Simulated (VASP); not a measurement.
# ZrPtSe2S2 in VASP: single point with PBE

Aim: the single point of ZrPtSe2S2 with PBE.

Program: VASP 6.6.1. These are calculated values, not measurements. Logs are shortened: lines on timing, memory, paths and dates and some standing lists are left out, and cuts for length are marked.

**1. The cell of the first run**

The cell holds a slab with vacuum, 6 atoms: a = 3.679 Å, b = 3.679 Å, c = 41.200 Å, α = 90.00°, β = 90.00°, γ = 120.00°.

**2. Single point, PBE**

File INCAR:

```
SYSTEM = ZrPtSe2S2
ALGO = Normal ; DIPOL = 0.5 0.5 0.501
EDIFF = 1E-7 ; ENCUT = 520
GGA = PE ; IDIPOL = 3
ISIF = 2 ; ISMEAR = 0
LASPH = .TRUE. ; LCHARG = .FALSE.
LDIPOL = .TRUE. ; LREAL = .FALSE.
LUSENCCL = .FALSE. ; LWAVE = .FALSE.
NBANDS = 32 ; NELM = 100
PREC = Accurate ; SIGMA = 0.01
```

File KPOINTS:

```
k-points
0
G
  6 6 1
  0 0 0
```

File POSCAR:

```
ZrPtSe2S2
1.0
    3.6785369659      0.0000000000      0.0000000000
   -1.8392684829      3.1857064612      0.0000000000
    0.0000000000      0.0000000000     41.2000000000
Zr S Pt Se
1 2 1 2
Direct
    0.0000000000      0.0000000000      0.4257766910
    0.3333333333      0.6666666667      0.4607667081
    0.6666666667      0.3333333333      0.3907229918
    0.6666666667      0.3333333333      0.5767408819
    0.0000000000      0.0000000000      0.6092770082
    0.3333333333      0.6666666667      0.5443182014
```

Potentials or basis: VASP PAW PBE potentials, release 64 (Zr_sv, S, Pt, Se).

The run is started by

```
> cat potpaw_PBE.64/Zr_sv/POTCAR potpaw_PBE.64/S/POTCAR potpaw_PBE.64/Pt/POTCAR potpaw_PBE.64/Se/POTCAR > POTCAR
> mpirun -np 1 vasp_std > vasp.out
```

OUTCAR:

```text
SYSTEM = ZrPtSe2S2
   EDIFF = 1E-7
   ENCUT = 520
   GGA = PE
   ISIF = 2
   ISMEAR = 0
   LASPH = .TRUE.
   LREAL = .FALSE.
   NELM = 100
   PREC = Accurate

 ion  position               nearest neighbor table
   1  0.000  0.000  0.426-   2 2.57   2 2.57   2 2.57   3 2.57   3 2.57   3 2.57
   2  0.333  0.667  0.461-   1 2.57   1 2.57   1 2.57
   3  0.667  0.333  0.391-   1 2.57   1 2.57   1 2.57
   4  0.667  0.333  0.577-   6 2.51   6 2.51   6 2.51   5 2.51   5 2.51   5 2.51
   5  0.000  0.000  0.609-   4 2.51   4 2.51   4 2.51
   6  0.333  0.667  0.544-   4 2.51   4 2.51   4 2.51

  LATTYP: Found a hexagonal cell.
 ALAT       =     3.6785369659
 C/A-ratio  =    11.2001049281

  Lattice vectors:

 A1 = (   3.6785369659,   0.0000000000,   0.0000000000)
 A2 = (  -1.8392684829,   3.1857064612,   0.0000000000)
 A3 = (   0.0000000000,   0.0000000000,  41.2000000000)

Analysis of symmetry for initial positions (statically):
=====================================================================
 Subroutine PRICEL returns:
 Original cell was already a primitive cell.

 Routine SETGRP: Setting up the symmetry group for a
 hexagonal supercell.

 Subroutine GETGRP returns: Found  6 space group operations
 (whereof  6 operations were pure point group operations)
 out of a pool of 24 trial point group operations.

The static configuration has the point symmetry C_3v.

Analysis of symmetry for dynamics (positions and initial velocities):
=====================================================================
 Subroutine PRICEL returns:
 Original cell was already a primitive cell.

 Routine SETGRP: Setting up the symmetry group for a
 hexagonal supercell.

 Subroutine GETGRP returns: Found  6 space group operations
 (whereof  6 operations were pure point group operations)
 out of a pool of 24 trial point group operations.

The dynamic configuration has the point symmetry C_3v.

 Subroutine INISYM returns: Found  6 space group operations
 (whereof  6 operations are pure point group operations),
 and found     1 'primitive' translations

----------------------------------------------------------------------------------------

                                     Primitive cell

  volume of cell :     482.8120

  direct lattice vectors                    reciprocal lattice vectors
     3.678536966  0.000000000  0.000000000     0.271847207  0.156951058 -0.000000000
    -1.839268483  3.185706461  0.000000000     0.000000000  0.313902116  0.000000000
     0.000000000  0.000000000 41.200000000     0.000000000 -0.000000000  0.024271845

  length of vectors
     3.678536966  3.678536966 41.200000000     0.313902116  0.313902116  0.024271845

  position of ions in fractional coordinates (direct lattice)
     0.000000000  0.000000000  0.425776691
     0.333333333  0.666666667  0.460766708
     0.666666667  0.333333333  0.390722992
     0.666666667  0.333333333  0.576740882
     0.000000000  0.000000000  0.609277008
     0.333333333  0.666666667  0.544318201

  ion indices of the primitive-cell ions
   primitive index   ion index
                 1           1
                 2           2
                 3           3
                 4           4
                 5           5
                 6           6

----------------------------------------------------------------------------------------

 KPOINTS: k-points

Automatic generation of k-mesh.
 Grid dimensions read from file:
 generate k-points for:    6    6    1

 Generating k-lattice:

  Cartesian coordinates                     Fractional coordinates (reciprocal lattice)
     0.045307868  0.026158510 -0.000000000     0.166666667 -0.000000000  0.000000000
     0.000000000  0.052317019  0.000000000     0.000000000  0.166666667  0.000000000
     0.000000000 -0.000000000  0.024271845     0.000000000  0.000000000  1.000000000

  Length of vectors
     0.052317019  0.052317019  0.024271845

  Shift w.r.t. Gamma in fractional coordinates (k-lattice)
     0.000000000  0.000000000  0.000000000

 Subroutine IBZKPT returns following result:
 ===========================================

 Found      7 irreducible k-points:

 Following reciprocal coordinates:
            Coordinates               Weight
  0.000000  0.000000  0.000000      1.000000
  0.166667  0.000000  0.000000      6.000000
  0.333333  0.000000  0.000000      6.000000
  0.500000  0.000000  0.000000      3.000000
  0.166667  0.166667  0.000000      6.000000
  0.333333  0.166667  0.000000     12.000000
  0.333333  0.333333  0.000000      2.000000
   k-points           NKPTS =      7   k-points in BZ     NKDIM =      7   number of bands    NBANDS=     32
   number of dos      NEDOS =    301   number of ions     NIONS =      6
   total plane-waves  NPLWV = 250880
   dimension x,y,z NGX =    28 NGY =   28 NGZ =  320
   dimension x,y,z NGXF=    56 NGYF=   56 NGZF=  640
   ions per type =               1   2   1   2
   NGX,Y,Z   is equivalent  to a cutoff of  12.65, 12.65, 12.91 a.u.
   NGXF,Y,Z  is equivalent  to a cutoff of  25.31, 25.31, 25.82 a.u.
 SYSTEM =  ZrPtSe2S2
   PREC   = accura    normal or accurate (medium, high low for compatibility)
   ISTART =      0    job   : 0-new  1-cont  2-samecut
   ICHARG =      2    charge: 1-file 2-atom 10-const
   ISPIN  =      1    spin polarized calculation?
   LNONCOLLINEAR =      F non collinear calculations
   LSORBIT =      F    spin-orbit coupling
   LASPH  =      T    aspherical Exc in radial PAW
   ENCUT  =  520.0 eV  38.22 Ry    6.18 a.u.   6.84  6.84 76.60*2*pi/ulx,y,z
   NELM   =    100;   NELMIN=  2; NELMDL= -5     # of ELM steps
   EDIFF  = 0.1E-06   stopping-criterion for ELM
   LREAL  =      F    real-space projection
   EDIFFG = 0.1E-05   stopping-criterion for IOM
   NSW    =      0    number of steps for IOM
   IBRION =     -1    ionic relax: 0-MD 1-quasi-New 2-CG
   NFREE  =      0    steps in history (QN), initial steepest desc. (CG)
   ISIF   =      2    stress and relaxation
   ISYM   =      2    0-nonsym 1-usesym 2-fastsym
   POTIM  = 0.5000    time-step for ionic-motion
   TEBEG  =    0.0;   TEEND  =   0.0 temperature during run
   PSTRESS=    0.0 pullay stress
   NELECT =      46.0000    total number of electrons
   NUPDOWN=      -1.0000    fix difference up-down
   EMIN   =  10.00;   EMAX   =-10.00  energy-range for DOS
   EFERMI =   0.00;   METHOD = LEGACY
   ISMEAR =     0;   SIGMA  =   0.01  broadening in eV -4-tet -1-fermi 0-gaus
   EFERMI_NEDOS =   21; number of points for ismear=-14 and -15
   IALGO  =     38    algorithm
   IMIX   =      4    mixing-type and parameters
     AMIX     =   0.40;   BMIX     =  1.00
     AMIX_MAG =   1.60;   BMIX_MAG =  1.00
  volume/ion in A,a.u.               =      80.47       543.03
  Fermi-wavevector in a.u.,A,eV,Ry     =   0.747713  1.412972  7.606667  0.559074
  Thomas-Fermi vector in A             =   1.843832
   LORBIT       =      0    0 simple, 1 ext, 2 COOP (PROOUT), +10 PAW based schemes
   GGA     = PE    functional components
   LHFCALC =     F    Hartree Fock is set to
   AEXX    =    0.0000 exact exchange contribution
   IVDW    =     0    specifies the selected vdW correction
   LEPSILON=     F    determine dielectric tensor
   LRPA    =     F    only Hartree local field effects (RPA)
 non-spin polarized calculation
 Gauss-broadening in eV      SIGMA  =   0.01
  energy-cutoff  :      520.00
  volume of cell :      482.81
 maximum number of plane-waves:     13071
 NGX is ok and might be reduce to    28
   NGX = 13   NGY = 13   NGZ =153

 dipolmoment           0.000000      0.000000      0.000084 electrons x Angstroem

 number of electron      45.9999996 magnetization

 dipolmoment           0.000000      0.000000     -0.015697 electrons x Angstroem

 Free energy of the ion-electron system (eV)
  ---------------------------------------------------
  ext. energy  EPLUGINS =         0.00000000
  ---------------------------------------------------
  free energy    TOTEN  =       -35.65605576 eV

  energy without entropy =      -35.65605576  energy(sigma->0) =      -35.65605576

 E-fermi :  -2.6104     XC(G=0):  -3.0340

 val. band max:       -2.7822903753   @ k =   0.0000   0.0000   0.0000
 cond. band min:      -2.2120018877   @ k =   0.5000   0.0000   0.0000
 fundamental gap:      0.5702884876
 Fermi energy:        -2.6103678340

 k-point     1 :       0.0000    0.0000    0.0000
  band No.  band energies     occupation
      1     -52.2573      2.00000
      2     -30.3189      2.00000
      3     -30.1660      2.00000
      4     -30.1660      2.00000
      5     -16.9279      2.00000
      6     -15.7846      2.00000
[... 24 lines left out ...]
     31       1.8945      0.00000
     32       2.3525      0.00000

 k-point     2 :       0.1667    0.0000    0.0000
  band No.  band energies     occupation
      1     -52.2527      2.00000
      2     -30.3051      2.00000
      3     -30.2308      2.00000
      4     -30.1800      2.00000
      5     -16.6299      2.00000
      6     -15.5238      2.00000
[... 24 lines left out ...]
     31       2.6324      0.00000
     32       2.9830      0.00000

 k-point     3 :       0.3333    0.0000    0.0000
  band No.  band energies     occupation
      1     -52.2436      2.00000
      2     -30.3582      2.00000
      3     -30.2762      2.00000
      4     -30.2077      2.00000
      5     -15.9152      2.00000
      6     -15.2184      2.00000
[... 24 lines left out ...]
     31       2.2409      0.00000
     32       3.5861      0.00000

 k-point     4 :       0.5000    0.0000    0.0000
  band No.  band energies     occupation
      1     -52.2391      2.00000
      2     -30.4200      2.00000
      3     -30.2622      2.00000
      4     -30.2214      2.00000
      5     -15.4595      2.00000
      6     -15.2297      2.00000
[... 24 lines left out ...]
     31       2.9785      0.00000
     32       3.0677      0.00000

 k-point     5 :       0.1667    0.1667    0.0000
  band No.  band energies     occupation
      1     -52.2459      2.00000
      2     -30.3138      2.00000
      3     -30.2844      2.00000
      4     -30.2130      2.00000
      5     -16.1156      2.00000
      6     -15.2215      2.00000
[... 24 lines left out ...]
     31       3.4111      0.00000
     32       3.6004      0.00000

 k-point     6 :       0.3333    0.1667    0.0000
  band No.  band energies     occupation
      1     -52.2391      2.00000
      2     -30.3867      2.00000
      3     -30.2640      2.00000
      4     -30.2541      2.00000
      5     -15.4769      2.00000
      6     -15.2239      2.00000
[... 24 lines left out ...]
     31       2.8330      0.00000
     32       4.0971      0.00000

 k-point     7 :       0.3333    0.3333    0.0000
  band No.  band energies     occupation
      1     -52.2368      2.00000
      2     -30.3407      2.00000
      3     -30.3403      2.00000
      4     -30.2559      2.00000
      5     -15.2552      2.00000
      6     -15.2090      2.00000
[... 24 lines left out ...]
     31       3.2469      0.00000
     32       4.7263      0.00000

------------------------ aborting loop because EDIFF is reached ----------------------------------------

 vacuum level on the upper side and lower side of the slab       (xc-potential included)        -0.129         0.112

  FORCE on cell =-STRESS in cart. coord.  units (eV):
  Direction    XX          YY          ZZ          XY          YZ          ZX
  --------------------------------------------------------------------------------------
  -------------------------------------------------------------------------------------
  Total        1.9138111      1.9138111      1.1792667      0.0000000      0.0000000     -0.0000000
  in kB        6.3508457      6.3508457      3.9133124      0.0000000      0.0000000     -0.0000000
  external PRESSURE =       5.5383346 kB  Pullay stress =       0.0000000 kB

 VOLUME and BASIS-vectors are now :
 -----------------------------------------------------------------------------
  energy-cutoff  :      520.00
  volume of cell :      482.81
      direct lattice vectors                 reciprocal lattice vectors
     3.678536966  0.000000000  0.000000000     0.271847207  0.156951058 -0.000000000
    -1.839268483  3.185706461  0.000000000     0.000000000  0.313902116  0.000000000
     0.000000000  0.000000000 41.200000000     0.000000000 -0.000000000  0.024271845

 POSITION                                       TOTAL-FORCE (eV/Angst)
 -----------------------------------------------------------------------------------
      0.00000      0.00000     17.54200         0.000000      0.000000     -0.069550
     -0.00000      2.12380     18.98359        -0.000000      0.000000     -0.010394
      1.83927      1.06190     16.09779         0.000000      0.000000     -0.084273
      1.83927      1.06190     23.76172        -0.000000      0.000000      0.054731
      0.00000      0.00000     25.10221        -0.000000     -0.000000      0.087493
     -0.00000      2.12380     22.42591         0.000000     -0.000000      0.021994
 -----------------------------------------------------------------------------------
    total drift:                               -0.000000      0.000000      0.000023

  FREE ENERGIE OF THE ION-ELECTRON SYSTEM (eV)
  ---------------------------------------------------
  free  energy   TOTEN  =       -35.6560557569 eV

  energy  without entropy=      -35.6560557569  energy(sigma->0) =      -35.65605576

 vacuum level on the upper side and lower side of the slab         2.820         3.064
```

It took 70 s on 1 × NVIDIA H100 80GB with 1 thread of AMD EPYC 7R13 (Zen 3), shared host; peak memory 1.5 GiB.

Results:

* Free energy: -35.6561 eV
* Largest force: 0.087 eV/Å
* Band gap on the k mesh: 0.57 eV, indirect (least direct gap 1.08 eV)

Forces in eV/Å, atoms in the order of the input:
```
Zr   0.000  0.000 -0.070
S    0.000  0.000 -0.010
S    0.000  0.000 -0.084
Pt   0.000  0.000  0.055
Se   0.000  0.000  0.087
Se   0.000  0.000  0.022
```

Levels at points of the mesh, in eV from the valence-band top:
| k point | band 19 | band 20 | band 21 | band 22 | band 23 | band 24 | band 25 | band 26 | band 27 | band 28 |
| --- | --- | --- | --- | --- | --- | --- | --- | --- | --- | --- |
| (0.00, 0.00, 0.00) | -0.64 | -0.64 | -0.49 | 0.00 | 0.00 | 1.08 | 1.08 | 2.07 | 2.95 | 2.95 |
| (0.50, 0.00, 0.00) | -2.01 | -1.84 | -1.80 | -1.56 | -1.38 | 0.57 | 2.45 | 2.66 | 2.77 | 3.05 |

Caveat: spin-orbit coupling is left out, which moves the levels of the heavy elements.
